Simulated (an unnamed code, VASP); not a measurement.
# Cross-check of ZnSe between VASP and the unnamed code

Wanted: the spread between two codes on one cell, functional and k mesh. The cell is generated by rule, not measured, and may not be a known phase. The structure shown is the end of the unnamed-code relaxation below.

Main program and level: unnamed code; plane waves, with VASP 6.6.1 beside it; PBEsol.

The structure was built from a prototype and need not be the compound's stable phase.

### 1. Starting point

The structure is tetragonal, space group I-4m2 (No. 119). The conventional cell has a = 4.059 Å, b = 4.059 Å, c = 5.500 Å, α = 90.00°, β = 90.00°, γ = 90.00°. Nearest to Zn lie 4 Se at 2.45 Å. Se has 4 Zn at 2.45 Å nearest. Farther neighbours and most contacts between anions are not listed.

Structure file:

```cif
data_structure
_symmetry_space_group_name_H-M 'P 1'
_symmetry_Int_Tables_number 1
_cell_length_a 4.0590
_cell_length_b 4.0590
_cell_length_c 5.4996
_cell_angle_alpha 90.000
_cell_angle_beta 90.000
_cell_angle_gamma 90.000
_cell_volume 90.61
loop_
_atom_site_label
_atom_site_type_symbol
_atom_site_fract_x
_atom_site_fract_y
_atom_site_fract_z
_atom_site_occupancy
Zn1 Zn 0.00000 0.00000 0.00000 1
Zn2 Zn 0.50000 0.50000 0.50000 1
Se3 Se 0.50000 0.00000 0.25000 1
Se4 Se 0.00000 0.50000 0.75000 1
```

### 2. The unnamed code: relaxation, PBEsol

The unnamed code runs on its default PAW (the set named soft_2) files.

This run makes the geometry at which the two programs are then compared.

input.yaml reads:

```yaml
crystal:
  lattice:
    - [4.059, 0.0, 0.0]
    - [0.0, 4.059, 0.0]
    - [0.0, 0.0, 5.7397950052]
  atoms:
    - { symbol: Zn, position: [0.0, 0.0, 0.0] }
    - { symbol: Se, position: [0.5, 0.0, 0.25] }
    - { symbol: Zn, position: [0.5, 0.5, 0.5] }
    - { symbol: Se, position: [0.0, 0.5, 0.75] }
kpoints:
  mp_grid: { grid: [6, 6, 4] }
scf:
  occupations: { method: fixed }
  max_iter: 120
hamiltonian:
  xc: pbesol
output: {}
relax:
  f_tol: 0.01
  max_steps: 40
  cell: { fix: [a, b, angles] }
```

On the command line:

```console
dft run input.yaml --threads 4 --pin off --max-ram 10240MiB --backend cpu --events-out ev --progress --plain --runs-dir out
```

Numbers of over 12 decimals in the logs are rounded to 6 here.

Log:

```text
Engine: dft, aarch64-unknown-linux-gnu
Pseudopotentials: kind: paw
Pseudopotential: Zn, paw, valence charge 12, recommended cutoff 420 eV (normal), Zn.paw
Pseudopotential: Se, paw, valence charge 16, recommended cutoff 420 eV (normal), Se.paw
Functional definition: PBEsol
  exchange = pbesol_x
  correlation = pbesol_c
Crystal: 4 atoms, lattice volume = 94.566 Å³
Basis set: ecut = 420 eV, 1875 PW (Γ), exchange–correlation on 60×60×80 points (8 copies of the dense FFT grid, shifted against one another)
Bands: 34, of which v1, the nominal top of the filled ones, is band 28 counted from 1 (27 counted from 0)
Symmetry: 16 space group operations
Space group: I-4m2 (ITA 119), of the structure as read, at distance tolerance 4.6e-5 Å
k-points: 30 of 144 (time reversal used)
Non-local potential: Zn, projectors of the file, l = 0: 2, l = 1: 2, l = 2: 3, l = 3: 1
Non-local potential: Se, projectors of the file, l = 0: 2, l = 1: 2, l = 2: 3, l = 3: 1
PAW form: soft (Blöchl's): semilocal exchange-correlation on the pseudo side does not see the compensation charge
PAW frozen core: Zn, regenerated for the run's functional, and the local potential with it (the file was generated under x = pbe(κ = 0.804, μ = 0.219515), c = pbe(β = 0.066725))
PAW frozen core: Se, regenerated for the run's functional, and the local potential with it (the file was generated under x = pbe(κ = 0.804, μ = 0.219515), c = pbe(β = 0.066725))
PAW one-centre angular grid: Zn, 590 points (default); XC on 64 Gauss nodes
PAW one-centre angular grid: Se, 590 points (default); XC on 64 Gauss nodes
Initial density: superposition of atomic densities (neutral atoms: chi_scale 0, normalization atom), corrected by the library's trained network
Initial wavefunctions: pseudopotential atomic-orbital guess
Functional: x = pbesol(κ = 0.804, μ = 0.123457), c = pbesol(β = 0.046)
SCF iter   1: F=—  HF=-17412.855604 eV  |F-HF|=—  |Δ(HF+E_count)|=         —  Δρ=3.67e-3  dr2=1.34e-2  ethr=1.77e-3  ⟨swp⟩=4.9  Hψ=3758  notcnv=0  defer=111
preconditioner: auto → Resta (q_TF=auto, 2.500 Å⁻¹)  ε∞=5.4  [insulator: Δε(μ)=0.990 eV  Ē_g=10.881 eV  n_scr=28 (ndim 8)  ℏωp=22.9 eV  f_vac=0.131  ε∞_Penn≈5.4]
SCF iter   2: F=—  HF=-17412.851408 eV  |F-HF|=—  |Δ(HF+E_count)|=   4.20e-3  Δρ=1.33e-3  dr2=3.18e-3  ethr=2.40e-5  ⟨swp⟩=2.0  Hψ=1800  notcnv=0  defer=120
SCF iter   3: F=—  HF=-17412.850963 eV  |F-HF|=—  |Δ(HF+E_count)|=   4.45e-4  Δρ=1.05e-3  dr2=9.65e-4  ethr=5.67e-6  ⟨swp⟩=2.0  Hψ=1529  notcnv=0  defer=90
automatic band count: iteration 3 solves 33 bands in place of 34: the levels show a gap, and the empty bands left out lie too high to hold charge; the band table lists the bands solved (type scf.n_extra_bands for more)
SCF iter   4: F=—  HF=-17412.850809 eV  |F-HF|=—  |Δ(HF+E_count)|=   1.54e-4  Δρ=3.35e-4  dr2=1.32e-4  ethr=1.72e-6  ⟨swp⟩=2.0  Hψ=1501  notcnv=0  defer=90
SCF iter   5: F=—  HF=-17412.850884 eV  |F-HF|=—  |Δ(HF+E_count)|=   7.48e-5  Δρ=1.32e-4  dr2=2.15e-5  ethr=2.35e-7  ⟨swp⟩=2.1  Hψ=1509  notcnv=0  defer=60
SCF iter   6: F=—  HF=-17412.850900 eV  |F-HF|=—  |Δ(HF+E_count)|=   1.64e-5  Δρ=2.85e-5  dr2=6.10e-7  ethr=3.84e-8  ⟨swp⟩=2.0  Hψ=1503  notcnv=0  defer=27
SCF iter   7: F=-17412.850901 eV  HF=-17412.850901 eV  |F-HF|=1.86e-8  |Δ(HF+E_count)|=   1.20e-6  Δρ=7.98e-6  dr2=4.68e-8  ethr=1.79e-10  ⟨swp⟩=4.6  Hψ=3753  notcnv=0
SCF 1 converged in 7 iterations: F = -17412.850901 eV  dr2 = 4.68e-8
  greatest PAW one-centre occupation: 1.000 electrons in one spin orbital (limit 2), on the Se atom at site 3 (counted from 0), in its partial waves of l = 2
relax step   1: F+E_penalty+E_count = -17412.85090125 eV  Δ(F+E_penalty+E_count) = +0.000e0 eV  max|allowed force component| = 1.190e-16 eV/Å  Δτ_max = 0.0000 Å  P = -3.223 GPa  Ω = 94.566 Å³  fix = [a, b, alpha, beta, gamma]  reactions: a -3.209, b -3.209 GPa  (7 SCF iters, dr2 threshold 1.00e-7 eV, accepted)
[...]
relax step   2: F+E_penalty+E_count = -17412.88948268 eV  Δ(F+E_penalty+E_count) = -3.858e-2 eV  max|allowed force component| = 1.076e-16 eV/Å  Δτ_max = 0.0000 Å  P = -1.545 GPa  Ω = 91.639 Å³  energy of the carried Pulay correction = +8.788e-4 eV  fix = [a, b, alpha, beta, gamma]  reactions: a -1.893, b -1.893 GPa  (6 SCF iters, dr2 threshold 4.00e-7 eV, accepted)
[...]
relax step   3: F+E_penalty+E_count = -17412.89239858 eV  Δ(F+E_penalty+E_count) = -2.916e-3 eV  max|allowed force component| = 4.727e-17 eV/Å  Δτ_max = 0.0000 Å  P = -0.887 GPa  Ω = 90.608 Å³  energy of the carried Pulay correction = +1.195e-3 eV  fix = [a, b, alpha, beta, gamma]  reactions: a -1.352, b -1.352 GPa  (5 SCF iters, dr2 threshold 4.00e-7 eV, accepted)
[...]
relax step   4: F+E_penalty+E_count = -17412.89127210 eV  Δ(F+E_penalty+E_count) = +1.126e-3 eV  max|allowed force component| = 5.378e-17 eV/Å  Δτ_max = 0.0000 Å  P = -0.890 GPa  Ω = 90.608 Å³  fix = [a, b, alpha, beta, gamma]  reactions: a -1.354, b -1.354 GPa  stress off target by 3.65e-2 GPa on what of the cell is left free  SCF on the basis re-selected at this cell (its energy is not comparable with the rows above)  (7 SCF iters)
basis re-selected at this cell: Δ(F+E_penalty+E_count) = +1.126e-3 eV, ΔP = -0.003 GPa vs the last step (what re-selecting the basis moved, of the pressure what is left beyond the Pulay correction that the steps carried, after the strain that the cell walked since its last selection, with what the two solves' SCF thresholds leave and, on support functions, any second-order correction that the steps lacked; it is no m [...]
SCF converged after 7 iterations
Free energy (F): -17412.891272 eV
Harris-Foulkes:  -17412.891272 eV  (|F-HF|=3.64e-11)
Internal energy: -17412.891272 eV  (E = F + TS)
E sigma→0 (E₀):  -17412.891272 eV
Fermi energy:    6.805494 eV
--- Per-component energies (eV) ---
  E_band       = -769.275906
  E_kinetic    = 500.146939
  E_local      = -8772.669588  (includes V_loc(G=0)·N_el)
  E_nonlocal   = 45.503037
  E_hartree    = 4057.989853
  E_xc         = -477.888917
  E_vxc        = -301.079198  (∫ρ·V_xc dr)
  E_paw        = -7317.868177  (= ΣΔE_a)
  E_vpaw       = -357.154804  (= ΣTr[D̂ρ^β])
  E_aug_tail   = -0.001848  (compensation charges beyond the density's cutoff)
  E_ewald      = -5451.714183
  E_core_change = 3.611611  (= ΣΔE_core)
  E_smearing   = -0.000000  (= −TS)
  E_closure    = -0.000000  (closes the sum)
  Σ components = -17412.891272   (vs F -17412.891272, Δ=0.00e0)
--- Forces (eV/Å), atoms counted from 1 ---
  atom   1  Zn    -0.00000000    -0.00000000     0.00000000
  atom   2  Se     0.00000000     0.00000000    -0.00000000
  atom   3  Zn    -0.00000000    -0.00000000     0.00000000
  atom   4  Se     0.00000000     0.00000000     0.00000000
  max |Σ_I F_I| component: 1.39e-16 eV/Å
--- Stress (GPa, compression-positive) ---
       -1.353532       0.000000       0.000000
        0.000000      -1.353532       0.000000
        0.000000       0.000000       0.036459
  P = ⅓ Tr σ = -0.8902 GPa (-8.902 kbar)
--- Relaxed structure (3 steps of the walk, 3 accepted, 1 SCFs on fresh bases) ---
  F+E_penalty+E_count = -17412.89127210 eV   max|allowed force component| = 5.378e-17 eV/Å   (the final SCF, on the basis selected at the relaxed cell)
  cell:  # Å, volume = 90.6084 Å³
    - [4.059, 0, 0]
    - [0, 4.059, 0]
    - [0, 0, 5.499588]
  atoms:
    - { symbol: Zn, position: [0, 0, 0] }
    - { symbol: Se, position: [0.500000, 0, 0.25] }
    - { symbol: Zn, position: [0.500000, 0.500000, 0.5] }
    - { symbol: Se, position: [0, 0.500000, 0.75] }
```

Elapsed: 8.1 s, on 4 threads of Arm Neoverse V1, shared host; peak memory 0.38 GiB.

In the SCF lines HF is the Harris–Foulkes energy and dr2 the Hartree energy of the density residual, in eV; the loop may stop once dr2 is under the threshold and the program's other checks hold. Hψ counts applications of the Hamiltonian.

### 3. VASP: single point, PBEsol

The same cell, functional and mesh now go to VASP, with its own data sets.

Lines of VASP's logs that name or quote its potential files are left out.

INCAR reads:

```
SYSTEM = ZnSe
PREC = Accurate
ENCUT = 500
EDIFF = 1E-06
NELM = 120
ISMEAR = 0
SIGMA = 0.01
LREAL = .FALSE.
ALGO = Normal
GGA = PS
NBANDS = 24
LORBIT = 11
LWAVE = .FALSE.
LCHARG = .FALSE.
ISIF = 2
LASPH = .TRUE.
GGA_COMPAT = .FALSE.
EFERMI = MIDGAP
```

POSCAR reads:

```
ZnSe
1.0
    4.0590000000      0.0000000000      0.0000000000
    0.0000000000      4.0590000000      0.0000000000
    0.0000000000      0.0000000000      5.4995876039
Zn Se
2 2
Direct
    0.0000000000      0.0000000000      0.0000000000
    0.5000000000      0.5000000000      0.5000000000
    0.5000000000      0.0000000000      0.2500000000
    0.0000000000      0.5000000000      0.7500000000
```

KPOINTS reads:

```
Automatic mesh
0
Gamma
6 6 4
0 0 0
```

PAW data sets: Zn and Se (PBE family, release 64).

On the command line:

```console
mpirun -np 1 vasp_std
```

Log:

```text
[banner, memory and clock lines left out]
running    1 mpi-ranks, on    1 nodes
 distrk:  each k-point on    1 cores,    1 groups
 distr:  one band on    1 cores,    1 groups

 POSCAR found type information on POSCAR ZnSe
 POSCAR found :  2 types and       4 ions
|                                                                             |
|               ----> ADVICE to this user running VASP <----                  |
|                                                                             |
|     You enforced a specific xc type in the INCAR file but a different       |
|     [... a line on the potential file left out ...]
|     I HOPE YOU KNOW WHAT YOU ARE DOING!                                     |
|                                                                             |

 LDA part: xc-table for (Slater+PW92), standard interpolation
 POSCAR, INCAR and KPOINTS ok, starting setup
 FFT: planning ... GRIDC
 FFT: planning ... GRID_SOFT
 FFT: planning ... GRID
 WAVECAR not read
 entering main loop
       N       E                     dE             d eps       ncg     rms          rms(c)
DAV:   1     0.220915729333E+03    0.22092E+03   -0.16920E+04  1440   0.167E+03
DAV:   2     0.484542289226E+01   -0.21607E+03   -0.20936E+03  1560   0.341E+02
DAV:   3    -0.138463553185E+02   -0.18692E+02   -0.18613E+02  1792   0.102E+02
DAV:   4    -0.141398693363E+02   -0.29351E+00   -0.29342E+00  1544   0.134E+01
DAV:   5    -0.141420712722E+02   -0.22019E-02   -0.22015E-02  1856   0.109E+00    0.664E+00
DAV:   6    -0.135501818692E+02    0.59189E+00   -0.16578E+00  1872   0.361E+01    0.514E+00
DAV:   7    -0.135353424540E+02    0.14839E-01   -0.80736E-01  1608   0.571E+00    0.217E+00
DAV:   8    -0.135311878305E+02    0.41546E-02   -0.16222E-02  1680   0.179E+00    0.646E-01
DAV:   9    -0.135305203280E+02    0.66750E-03   -0.49997E-03  1776   0.133E+00    0.104E-01
DAV:  10    -0.135305536922E+02   -0.33364E-04   -0.59185E-04  1720   0.346E-01    0.509E-02
DAV:  11    -0.135306162588E+02   -0.62567E-04   -0.15898E-04  1560   0.980E-02    0.117E-02
DAV:  12    -0.135306136542E+02    0.26047E-05   -0.47043E-05  2064   0.125E-01    0.410E-03
DAV:  13    -0.135306139613E+02   -0.30715E-06   -0.60446E-06  1608   0.354E-02
   1 F= -.13530614E+02 E0= -.13530614E+02  d E =0.000000E+00
```

OUTCAR, selected parts (step 3):

```text
ion  position               nearest neighbor table
   1  0.000  0.000  0.000-   3 2.45   4 2.45   4 2.45   3 2.45
   2  0.500  0.500  0.500-   3 2.45   4 2.45   3 2.45   4 2.45
   3  0.500  0.000  0.250-   1 2.45   2 2.45   2 2.45   1 2.45
   4  0.000  0.500  0.750-   1 2.45   2 2.45   1 2.45   2 2.45

  LATTYP: Found a simple tetragonal cell.
 ALAT       =     4.0590000000
 C/A-ratio  =     1.3549119497

 Subroutine GETGRP returns: Found  8 space group operations
 (whereof  8 operations were pure point group operations)

The static configuration has the point symmetry D_2d.

 Found     30 irreducible k-points:

   k-points           NKPTS =     30   k-points in BZ     NKDIM =     30   number of bands    NBANDS=     24

   dimension x,y,z NGX =    30 NGY =   30 NGZ =   40
   dimension x,y,z NGXF=    60 NGYF=   60 NGZF=   80

   ENCUT  =  500.0 eV  36.75 Ry    6.06 a.u.   7.40  7.40 10.03*2*pi/ulx,y,z

   NELECT =      36.0000    total number of electrons

 k-points in reciprocal lattice and weights: Automatic mesh
   0.00000000  0.00000000  0.00000000       0.007
   0.16666667  0.00000000  0.00000000       0.028
   0.33333333  0.00000000  0.00000000       0.028
   0.50000000  0.00000000  0.00000000       0.014
   0.16666667  0.16666667  0.00000000       0.028
   0.33333333  0.16666667  0.00000000       0.056
   0.50000000  0.16666667  0.00000000       0.028
   0.33333333  0.33333333  0.00000000       0.028
   0.50000000  0.33333333  0.00000000       0.028
[...]
0.50000000  0.33333333  0.50000000       0.028
   0.50000000  0.50000000  0.50000000       0.007

 average (electrostatic) potential at core
       1 -36.9039       2 -36.9039       3 -55.9011       4 -55.9011

 E-fermi :   2.1660

 k-point     1 :       0.0000    0.0000    0.0000
  band No.  band energies     occupation
    ...
     14      -0.8465      2.00000
     15      -0.8465      2.00000
     16       1.4779      2.00000
     17       1.4779      2.00000
     18       1.6230      2.00000
     19       2.7090      0.00000
     20       4.2365      0.00000
     21       4.6309      0.00000
     22       7.2596      0.00000
     23       7.2754      0.00000
    ...

 k-point     2 :       0.1667    0.0000    0.0000
  band No.  band energies     occupation
    ...
     14      -1.3633      2.00000
     15      -0.6619      2.00000
     16       0.0916      2.00000
     17       1.1868      2.00000
     18       1.3760      2.00000
     19       3.9105      0.00000
     20       4.5750      0.00000
     21       5.7116      0.00000
     22       7.0874      0.00000
     23       7.4555      0.00000
    ...

 k-point     3 :       0.3333    0.0000    0.0000
  band No.  band energies     occupation
    ...
     14      -1.5985      2.00000
     15      -1.4998      2.00000
     16      -0.1697      2.00000
     17       0.1411      2.00000
     18       1.0369      2.00000
     19       5.0333      0.00000
     20       5.0675      0.00000
     21       7.3333      0.00000
     22       7.6823      0.00000
     23       7.9542      0.00000
    ...

  Total       -0.6292004     -0.6292004      0.1510545      0.0000000      0.0000000      0.0000000
  in kB      -11.1258033    -11.1258033      2.6710133      0.0000000      0.0000000      0.0000000
  external PRESSURE =      -6.5268645 kB  Pullay stress =       0.0000000 kB

  energy-cutoff  :      500.00
  volume of cell :       90.61
      direct lattice vectors                 reciprocal lattice vectors
     4.059000000  0.000000000  0.000000000     0.246366100  0.000000000  0.000000000
     0.000000000  4.059000000  0.000000000     0.000000000  0.246366100  0.000000000
     0.000000000  0.000000000  5.499587604     0.000000000  0.000000000  0.181831816

 POSITION                                       TOTAL-FORCE (eV/Angst)
 -----------------------------------------------------------------------------------
      0.00000      0.00000      0.00000        -0.000000      0.000000      0.000000
      2.02950      2.02950      2.74979         0.000000     -0.000000     -0.000000
      2.02950      0.00000      1.37490         0.000000     -0.000000      0.000000
      0.00000      2.02950      4.12469         0.000000     -0.000000      0.000000
 -----------------------------------------------------------------------------------
    total drift:                                0.000000      0.000000      0.000000

  FREE ENERGIE OF THE ION-ELECTRON SYSTEM (eV)
  ---------------------------------------------------
  free  energy   TOTEN  =       -13.5306139613 eV

  energy  without entropy=      -13.5306139613  energy(sigma->0) =      -13.53061396

 total charge
# of ion       s       p       d       tot
------------------------------------------
    1        0.538   0.453   9.785  10.776
    2        0.538   0.453   9.785  10.776
    3        1.438   2.413   0.031   3.882
    4        1.438   2.413   0.031   3.882
--------------------------------------------------
tot          3.952   5.732  19.631  29.315

[... 3 further parts left out ...]
```

The run ends at a pressure of -0.65 GPa.

### 4. Comparison

Known differences besides the potentials themselves: fixed occupations in the unnamed code, narrow Gaussian smearing in VASP; the data sets hold 56 valence electrons in the unnamed code (on its default PAW (the set named soft_2) files) and 36 in VASP; the cutoff is 420 eV in the unnamed code and 500 eV in VASP; the unnamed code makes its cores anew for this functional, VASP keeps those of its PBE data sets; the unnamed code's pressure holds a Pulay correction, VASP's none. Total energies have different zeros and are not compared.

Compared:

```
              quantity  unnamed  VASP  difference
        pressure (GPa)   -0.89  -0.65       -0.24
gap on the k mesh (eV)   1.082  1.086      -0.004
```

A gap on the mesh is an upper bound, since the band edges may lie between its points.

### 5. Outcome

```json
{"difference in gap on the k mesh (single point, PBEsol)": "-0.0037 eV"}
```

What this shows: The difference in gap on the k mesh is -0.0037 eV (single point, PBEsol), within the 0.08 eV picked in this series as the mark of a large difference. The data sets hold unlike numbers of valence electrons (56 in the unnamed code and 36 in VASP), so part of the differences may come from the potentials. Such differences can come from data sets, numerical settings and the points named under the comparisons, not from the functional's error against experiment.

[Lines on the potential files, build, host, timing and source positions are cut from VASP's logs without a mark.]

[Logs are printed without paths, hosts, clocks, repeated set-up lines and the standing remarks that a program may print on its own settings, such as how far it seeks lower states.]

[Hosts, paths, dates, database ids (printed as entryN), source tags and the programs' standing remarks are cut or masked in the printed files.]

[VASP runs that did not converge can be left out without a line of their own.]
